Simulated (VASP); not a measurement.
# Au in VASP: single point with RPBE

Aim: the single point of Au with RPBE.

All numbers are computed with VASP 6.6.1; they aren't measurements. Logs are shortened: lines on timing, memory, paths and dates and some standing lists are left out, and cuts for length are marked.

## 1. The cell of the first run

The cell holds a slab with vacuum, 16 atoms: a = 5.770 Å, b = 5.770 Å, c = 27.826 Å, α = 90.00°, β = 90.00°, γ = 60.00°.

## 2. Single point, RPBE

File INCAR:

```
SYSTEM = Au
PREC = Accurate
ENCUT = 520
EDIFF = 1E-6
ISMEAR = -1
SIGMA = 0.1
LREAL = Auto
LASPH = .TRUE.
NELM = 80
ALGO = Normal
ISIF = 2
LWAVE = .FALSE.
LCHARG = .FALSE.
LDIPOL = .TRUE.
IDIPOL = 3
DIPOL = 0.5 0.5 0.456
GGA = RP
NBANDS = 102
```

File KPOINTS:

```
regular mesh
0
G
  6 6 1
  0 0 0
```

File POSCAR:

```
Au
1.0
    5.7699913344      0.0000000000      0.0000000000
    2.8849956672      4.9969590752      0.0000000000
    0.0000000000      0.0000000000     27.8259206397
Au
16
Direct
    0.0000000000      0.0000000000      0.3234394332
    0.1666666667      0.1666666667      0.4080939224
    0.3336222719      0.3336222719      0.4987735062
   -0.0025208185     -0.0025208185      0.5922225383
    0.0000000000      0.5000000000      0.3234394332
    0.1666666667      0.6666666667      0.4080939224
    0.3336222719      0.8327554562      0.4987735062
   -0.0025208185      0.5050416370      0.5922225383
    0.5000000000      0.0000000000      0.3234394332
    0.6666666667      0.1666666667      0.4080939224
    0.8327554562      0.3336222719      0.4987735062
    0.5050416370     -0.0025208185      0.5922225383
    0.5000000000      0.5000000000      0.3234394332
    0.6666666667      0.6666666667      0.4080939224
    0.8333333333      0.8333333333      0.4982936131
    0.5000000000      0.5000000000      0.6000419757
```

Potentials or basis: VASP PAW PBE potentials, release 64 (Au).

Started as:

```
cat potpaw_PBE.64/Au/POTCAR > POTCAR
mpirun -np 1 vasp_std > vasp.out
```

OUTCAR:

```text
SYSTEM = Au
   PREC = Accurate
   ENCUT = 520
   EDIFF = 1E-6
   ISMEAR = -1
   LREAL = Auto
   LASPH = .TRUE.
   NELM = 80
   ISIF = 2
   GGA = RP

 ion  position               nearest neighbor table
   1  0.000  0.000  0.323-   6 2.88  10 2.88   5 2.88   5 2.88  13 2.88  13 2.88   9 2.88   9 2.88
                             2 2.88
   2  0.167  0.167  0.408-   5 2.88   9 2.88   6 2.88   6 2.88  14 2.88  14 2.88  10 2.88  10 2.88
                             1 2.88   3 3.03   7 3.03  11 3.03
   3  0.334  0.334  0.499-   7 2.88  11 2.88  15 2.89  15 2.89   7 2.89  11 2.89   6 3.02  10 3.02
                             2 3.03  12 3.10   8 3.10  16 3.27
   4  0.997  0.997  0.592-   8 2.84  12 2.84  16 2.89  16 2.89   8 2.93  12 2.93  15 3.09  11 3.10
                             7 3.10
   5  0.000  0.500  0.323-   2 2.88  14 2.88   1 2.88   1 2.88   9 2.88   9 2.88  13 2.88  13 2.88
                             6 2.88
   6  0.167  0.667  0.408-   1 2.88  13 2.88   2 2.88   2 2.88  10 2.88  10 2.88  14 2.88  14 2.88
                             5 2.88  15 3.01   7 3.02   3 3.02
   7  0.334  0.833  0.499-   3 2.88  11 2.88  15 2.89  15 2.89  11 2.89   3 2.89   6 3.02  14 3.02
                             2 3.03   4 3.10  12 3.10  16 3.27
   8  0.997  0.505  0.592-   4 2.84  12 2.84  16 2.89  16 2.89  12 2.93   4 2.93  15 3.09   3 3.10
                            11 3.10
   9  0.500  0.000  0.323-  14 2.88   2 2.88  13 2.88   5 2.88  13 2.88   5 2.88   1 2.88   1 2.88
                            10 2.88
  10  0.667  0.167  0.408-  13 2.88   1 2.88  14 2.88   6 2.88  14 2.88   6 2.88   2 2.88   2 2.88
                             9 2.88  15 3.01  11 3.02   3 3.02
  11  0.833  0.334  0.499-   7 2.88   3 2.88  15 2.89  15 2.89   7 2.89   3 2.89  10 3.02  14 3.02
                             2 3.03   4 3.10   8 3.10  16 3.27
  12  0.505  0.997  0.592-   8 2.84   4 2.84  16 2.89  16 2.89   8 2.93   4 2.93  15 3.09   3 3.10
                             7 3.10
  13  0.500  0.500  0.323-  10 2.88   6 2.88   9 2.88   1 2.88   9 2.88   1 2.88   5 2.88   5 2.88
                            14 2.88
  14  0.667  0.667  0.408-   9 2.88   5 2.88  10 2.88   2 2.88  10 2.88   2 2.88   6 2.88   6 2.88
                            13 2.88  15 3.01  11 3.02   7 3.02
  15  0.833  0.833  0.498-  11 2.89   7 2.89   3 2.89   3 2.89  11 2.89   7 2.89  14 3.01  10 3.01
                             6 3.01   8 3.09  12 3.09   4 3.09
  16  0.500  0.500  0.600-   4 2.89  12 2.89  12 2.89   4 2.89   8 2.89   8 2.89   7 3.27  11 3.27
                             3 3.27

  LATTYP: Found a hexagonal cell.
 ALAT       =     5.7699913344
 C/A-ratio  =     4.8225238180

  Lattice vectors:

 A1 = (  -2.8849956672,  -4.9969590752,   0.0000000000)
 A2 = (   5.7699913344,   0.0000000000,   0.0000000000)
 A3 = (   0.0000000000,   0.0000000000,  27.8259206397)

Analysis of symmetry for initial positions (statically):
=====================================================================
 Subroutine PRICEL returns:
 Original cell was already a primitive cell.

 Routine SETGRP: Setting up the symmetry group for a
 hexagonal supercell.

 Subroutine GETGRP returns: Found  6 space group operations
 (whereof  2 operations were pure point group operations)
 out of a pool of 24 trial point group operations.

The static configuration has the point symmetry C_1h.
 The point group associated with its full space group is C_3v.

Analysis of symmetry for dynamics (positions and initial velocities):
=====================================================================
 Subroutine PRICEL returns:
 Original cell was already a primitive cell.

 Routine SETGRP: Setting up the symmetry group for a
 hexagonal supercell.

 Subroutine GETGRP returns: Found  6 space group operations
 (whereof  2 operations were pure point group operations)
 out of a pool of 24 trial point group operations.

The dynamic configuration has the point symmetry C_1h.
 The point group associated with its full space group is C_3v.

 Subroutine INISYM returns: Found  6 space group operations
 (whereof  2 operations are pure point group operations),
 and found     1 'primitive' translations

----------------------------------------------------------------------------------------

                                     Primitive cell

  volume of cell :     802.2884

  direct lattice vectors                    reciprocal lattice vectors
[... 56 lines left out ...]
     0.000000000  0.033353619  0.000000000     0.000000000  0.166666667  0.000000000
     0.000000000  0.000000000  0.035937715     0.000000000  0.000000000  1.000000000

  Length of vectors
     0.033353619  0.033353619  0.035937715

  Shift w.r.t. Gamma in fractional coordinates (k-lattice)
     0.000000000  0.000000000  0.000000000

 Subroutine IBZKPT returns following result:
 ===========================================

 Found      7 irreducible k-points:

 Following reciprocal coordinates:
            Coordinates               Weight
  0.000000  0.000000  0.000000      1.000000
  0.166667  0.000000  0.000000      6.000000
  0.333333  0.000000  0.000000      6.000000
  0.500000 -0.000000  0.000000      3.000000
  0.333333  0.166667  0.000000      6.000000
  0.500000  0.166667  0.000000     12.000000
 -0.333333  0.333333  0.000000      2.000000
   k-points           NKPTS =      7   k-points in BZ     NKDIM =      7   number of bands    NBANDS=    102
   number of dos      NEDOS =    301   number of ions     NIONS =     16
   total plane-waves  NPLWV = 483840
   dimension x,y,z NGX =    48 NGY =   48 NGZ =  210
   dimension x,y,z NGXF=    96 NGYF=   96 NGZF=  420
   ions per type =              16
   NGX,Y,Z   is equivalent  to a cutoff of  13.83, 13.83, 12.55 a.u.
   NGXF,Y,Z  is equivalent  to a cutoff of  27.66, 27.66, 25.09 a.u.
 SYSTEM =  Au
   PREC   = accura    normal or accurate (medium, high low for compatibility)
   ISTART =      0    job   : 0-new  1-cont  2-samecut
   ICHARG =      2    charge: 1-file 2-atom 10-const
   ISPIN  =      1    spin polarized calculation?
   LNONCOLLINEAR =      F non collinear calculations
   LSORBIT =      F    spin-orbit coupling
   LASPH  =      T    aspherical Exc in radial PAW
   ENCUT  =  520.0 eV  38.22 Ry    6.18 a.u.  10.73 10.73 51.74*2*pi/ulx,y,z
   NELM   =     80;   NELMIN=  2; NELMDL= -5     # of ELM steps
   EDIFF  = 0.1E-05   stopping-criterion for ELM
   LREAL  =      T    real-space projection
   EDIFFG = 0.1E-04   stopping-criterion for IOM
   NSW    =      0    number of steps for IOM
   IBRION =     -1    ionic relax: 0-MD 1-quasi-New 2-CG
   NFREE  =      0    steps in history (QN), initial steepest desc. (CG)
   ISIF   =      2    stress and relaxation
   ISYM   =      2    0-nonsym 1-usesym 2-fastsym
   POTIM  = 0.5000    time-step for ionic-motion
   TEBEG  =    0.0;   TEEND  =   0.0 temperature during run
   PSTRESS=    0.0 pullay stress
   NELECT =     176.0000    total number of electrons
   NUPDOWN=      -1.0000    fix difference up-down
   EMIN   =  10.00;   EMAX   =-10.00  energy-range for DOS
   EFERMI =   0.00;   METHOD = LEGACY
   ISMEAR =    -1;   SIGMA  =   0.10  broadening in eV -4-tet -1-fermi 0-gaus
   EFERMI_NEDOS =   21; number of points for ismear=-14 and -15
   IALGO  =     38    algorithm
   IMIX   =      4    mixing-type and parameters
     AMIX     =   0.40;   BMIX     =  1.00
     AMIX_MAG =   1.60;   BMIX_MAG =  1.00
  volume/ion in A,a.u.               =      50.14       338.38
  Fermi-wavevector in a.u.,A,eV,Ry     =   0.987345  1.865811 13.263639  0.974850
  Thomas-Fermi vector in A             =   2.118792
   LORBIT       =      0    0 simple, 1 ext, 2 COOP (PROOUT), +10 PAW based schemes
   GGA     = RP    functional components
   LHFCALC =     F    Hartree Fock is set to
   AEXX    =    0.0000 exact exchange contribution
   IVDW    =     0    specifies the selected vdW correction
   LEPSILON=     F    determine dielectric tensor
   LRPA    =     F    only Hartree local field effects (RPA)
 non-spin polarized calculation
  energy-cutoff  :      520.00
  volume of cell :      802.29
 maximum number of plane-waves:     21691
 NGX is ok and might be reduce to    48
   NGX = 21   NGY = 21   NGZ =103

 dipolmoment           0.000000      0.000000     -0.814677 electrons x Angstroem

 number of electron     176.0000017 magnetization

 dipolmoment           0.000000      0.000000      0.025363 electrons x Angstroem

 Free energy of the ion-electron system (eV)
  ---------------------------------------------------
  ext. energy  EPLUGINS =         0.00000000
  ---------------------------------------------------
  free energy    TOTEN  =       -40.24568386 eV

  energy without entropy =      -39.97569900  energy(sigma->0) =      -40.11069143

 E-fermi :  -0.0819     XC(G=0):  -5.0177

 val. band max:       -0.4504293500   @ k =   0.3333   0.0000   0.0000
 cond. band min:      -0.0768656937   @ k =   0.0000   0.0000   0.0000
 fundamental gap:      0.3735636562
 Fermi energy:        -0.0819484260

 k-point     1 :       0.0000    0.0000    0.0000
  band No.  band energies     occupation
      1      -9.0811      2.00000
      2      -7.9803      2.00000
      3      -7.2315      2.00000
      4      -6.9638      2.00000
      5      -6.7776      2.00000
      6      -6.7776      2.00000
[... 710 lines left out ...]
     99       3.8537      0.00000
    100       4.8271      0.00000
 [bands above 100 left out]

------------------------ aborting loop because EDIFF is reached ----------------------------------------

 vacuum level on the upper side and lower side of the slab       (xc-potential included)        -0.022        -0.171

  FORCE on cell =-STRESS in cart. coord.  units (eV):
  Direction    XX          YY          ZZ          XY          YZ          ZX
  --------------------------------------------------------------------------------------
  -------------------------------------------------------------------------------------
  Total        1.2498046      1.2498046      4.9507953      0.0000000     -0.0000000      0.0000000
  in kB        2.4958713      2.4958713      9.8867843      0.0000000     -0.0000000      0.0000000
  external PRESSURE =       4.9595090 kB  Pullay stress =       0.0000000 kB

 VOLUME and BASIS-vectors are now :
 -----------------------------------------------------------------------------
  energy-cutoff  :      520.00
  volume of cell :      802.29
      direct lattice vectors                 reciprocal lattice vectors
     5.769991334  0.000000000  0.000000000     0.173310486 -0.100060856  0.000000000
     2.884995667  4.996959075  0.000000000     0.000000000  0.200121711  0.000000000
     0.000000000  0.000000000 27.825920640     0.000000000  0.000000000  0.035937715

 POSITION                                       TOTAL-FORCE (eV/Angst)
 -----------------------------------------------------------------------------------
      0.00000      0.00000      9.00000         0.003026      0.001747     -0.662515
      1.44250      0.83283     11.35559        -0.000000     -0.000000      0.667235
      2.88750      1.66710     13.87883         0.007468      0.004312      0.064769
      8.63317      4.98436     16.47914         0.263701      0.152248     -0.003706
      1.44250      2.49848      9.00000        -0.000000     -0.003495     -0.662515
      2.88500      3.33131     11.35559         0.009735     -0.005621      0.691974
[... 8 lines left out ...]
      7.21249      4.16413     13.86548        -0.000000     -0.000000      0.015120
      4.32749      2.49848     16.69672        -0.000000     -0.000000     -0.286220
 -----------------------------------------------------------------------------------
    total drift:                               -0.000000     -0.000000     -0.008351

  FREE ENERGIE OF THE ION-ELECTRON SYSTEM (eV)
  ---------------------------------------------------
  free  energy   TOTEN  =       -40.2456838569 eV

  energy  without entropy=      -39.9756990040  energy(sigma->0) =      -40.11069143

 vacuum level on the upper side and lower side of the slab         4.902         4.745
```

Run time: 30 min. Hardware: 1 thread of Intel Xeon Platinum 8259CL at 2.50GHz (Skylake/Cascade Lake), shared host; peak memory 1.1 GiB.

What came out:

```yaml
Free_energy: -40.2457 eV
Largest_force: 0.692 eV/Å
Band_gap_on_the_k_mesh: zero (bands 88 and 89 overlap by 1.18 eV)
```

Forces in eV/Å, atoms in the order of the input:
```
Au   0.003  0.002 -0.663
Au   0.000  0.000  0.667
Au   0.007  0.004  0.065
Au   0.264  0.152 -0.004
Au   0.000 -0.003 -0.663
Au   0.010 -0.006  0.692
Au   0.000 -0.009  0.065
Au   0.000 -0.304 -0.004
Au  -0.003  0.002 -0.663
Au   0.000  0.011  0.692
Au  -0.007  0.004  0.065
Au  -0.264  0.152 -0.004
Au   0.000  0.000 -0.668
Au  -0.010 -0.006  0.692
Au   0.000  0.000  0.015
Au   0.000  0.000 -0.286
```

Caveat: the PAW data sets were made with another functional, which shifts forces and pressure a little; spin-orbit coupling is left out, which moves the levels of the heavy elements.

The gap in the log of VASP goes by the Fermi energy; the results here count the filled bands.